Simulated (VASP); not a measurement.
An input for Quantum ESPRESSO's pw.x (written as the equivalent of a VASP run, and not itself run):

```
&CONTROL
  calculation = 'scf'
  pseudo_dir = './pseudo'
  outdir = './out'
  tprnfor = .true.
  tstress = .true.
/
&SYSTEM
  ibrav = 0
  nat = 2
  ntyp = 1
  ecutwfc = 72
  occupations = 'smearing'
  smearing = 'methfessel-paxton'
  degauss = 0.00735
  input_dft = 'pbe'
/
&ELECTRONS
  conv_thr = 7.3e-09
  electron_maxstep = 100
/
ATOMIC_SPECIES
  Sn 118.710 Sn.upf
CELL_PARAMETERS angstrom
    -0.0000000    3.3262223    3.3262223
     3.3262223    0.0000000    3.3262223
     3.3262223    3.3262223    0.0000000
ATOMIC_POSITIONS crystal
  Sn   0.0000000  0.0000000  0.0000000
  Sn   0.2462420  0.2537580  0.2462420
K_POINTS automatic
  10 10 10 0 0 0
```

Problem. Translate this input to VASP (INCAR, KPOINTS, POSCAR, choice of POTCAR).

Solution. This is not unique; one that fits is 
File POSCAR:
```
Sn
1
   -0.0000000000     3.3262222738     3.3262222738
    3.3262222738     0.0000000000     3.3262222738
    3.3262222738     3.3262222738     0.0000000000
Sn
2
Direct
  0.0000000000   0.0000000000   0.0000000000
  0.2462419830   0.2537580170   0.2462419830
```

### INCAR
```
# general
SYSTEM =Sn
PREC   =Accurate
ENCUT  =480
LREAL  =F
LASPH  =T

# electronic loop
EDIFF  =1E-7
NELM   =100
ALGO   =Normal
LMAXMIX=4

# smearing
ISMEAR =1
SIGMA  =0.1

# functional
GGA    =PE

# ions
ISIF   =2

# output
LWAVE  =F
LCHARG =F
```

File KPOINTS:
```
kpoints
0
gamma
10 10 10
0 0 0
```

POTCAR, in this order: Sn_d (PBE.64 set). Program: vasp_std.

Limits of the translation: the potentials are each code's own (VASP's PAW set, PseudoDojo norm-conserving files in pw.x), so ENCUT and ecutwfc are chosen apart and not converted; conv_thr bounds pw.x's estimated SCF error, while EDIFF bounds the energy change between steps.

The compound is Sn in the diamond structure, grey tin, stable below 13 °C. This cell was strained or had an atom moved on purpose.
